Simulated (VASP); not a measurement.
These are PBE GGA, VASP's PBE PAW potentials (set 64) (plane waves; VASP 6.6.1) values and carry that method's errors.

Input for VASP

**KPOINTS**
```
Automatic mesh
0
gamma
  6 6 4
```

POSCAR:
```
ZrSe2
1
    1.8517380000    -3.1913640000     0.0000000000
    1.8517380000     3.1913640000     0.0000000000
    0.0000000000     0.0000000000     5.9856670000
Zr Se
1 2
Direct
  0.0000000000   0.0000000000   0.0000000000
  0.3333330000   0.6666670000   0.2550000000
  0.6844830000   0.3511490000   0.7450000000
```

**INCAR**
```
SYSTEM=ZrSe2
PREC=Accurate; ENCUT=400; LREAL=.False.
LASPH=.True.
EDIFF=1E-6; NELM=100; ALGO=Normal
LMAXMIX=4
ISMEAR=0; SIGMA=0.05
GGA=PE
ISIF=2
LWAVE=.False.; LCHARG=.False.
```

POTCAR, in this order: Zr_sv Se (PBE.64 set). Program: vasp_std.

Output

File OSZICAR:
```
       N       E                     dE             d eps       ncg     rms          rms(c)
DAV:   1     0.152476961117E+03    0.15248E+03   -0.10388E+04  2432   0.113E+03
DAV:   2    -0.128721616780E+02   -0.16535E+03   -0.16323E+03  3264   0.283E+02
DAV:   3    -0.205998597316E+02   -0.77277E+01   -0.77175E+01  4336   0.576E+01
DAV:   4    -0.207214123762E+02   -0.12155E+00   -0.12153E+00  3144   0.655E+00
DAV:   5    -0.207237643896E+02   -0.23520E-02   -0.23520E-02  3880   0.683E-01    0.160E+01
DAV:   6    -0.194118924910E+02    0.13119E+01   -0.58381E+00  2952   0.135E+01    0.673E+00
DAV:   7    -0.193470484891E+02    0.64844E-01   -0.48812E-01  3120   0.418E+00    0.278E+00
DAV:   8    -0.193509954827E+02   -0.39470E-02   -0.78138E-02  3496   0.174E+00    0.575E-01
DAV:   9    -0.193515812114E+02   -0.58573E-03   -0.98286E-03  2880   0.758E-01    0.198E-01
DAV:  10    -0.193517858043E+02   -0.20459E-03   -0.82955E-04  4016   0.226E-01    0.736E-02
DAV:  11    -0.193517730620E+02    0.12742E-04   -0.25209E-05  3008   0.394E-02    0.246E-02
DAV:  12    -0.193517877446E+02   -0.14683E-04   -0.28272E-05  2848   0.392E-02    0.661E-03
DAV:  13    -0.193517882440E+02   -0.49941E-06   -0.86715E-07  2432   0.634E-03
   1 F= -.19351788E+02 E0= -.19351694E+02  d E =-.188439E-03
```

OUTCAR:
```
------------------------ aborting loop because EDIFF is reached ----------------------------------------
  FORCE on cell =-STRESS in cart. coord.  units (eV):
  Direction    XX          YY          ZZ          XY          YZ          ZX
  --------------------------------------------------------------------------------------
  Total        3.8365870      4.0957645      4.2844302      0.3461026     -0.0407920      0.7457459
  in kB       86.8874798     92.7570933     97.0298205      7.8382124     -0.9238193     16.8889645
  external PRESSURE =      92.2247979 kB  Pullay stress =       0.0000000 kB
  volume of cell :       70.75
      direct lattice vectors                 reciprocal lattice vectors
     1.851738000 -3.191364000  0.000000000     0.270016601 -0.156672821  0.000000000
     1.851738000  3.191364000  0.000000000     0.270016601  0.156672821  0.000000000
     0.000000000  0.000000000  5.985667000     0.000000000  0.000000000  0.167065759
  FREE ENERGIE OF THE ION-ELECTRON SYSTEM (eV)
  ---------------------------------------------------
  free  energy   TOTEN  =       -19.3517882440 eV

  energy  without entropy=      -19.3515998052  energy(sigma->0) =      -19.35169402
```
(Selected blocks of OUTCAR.)

The compound is ZrSe2 in the 1T layered structure. The cell was not relaxed at this level, atoms are displaced from their ideal sites.
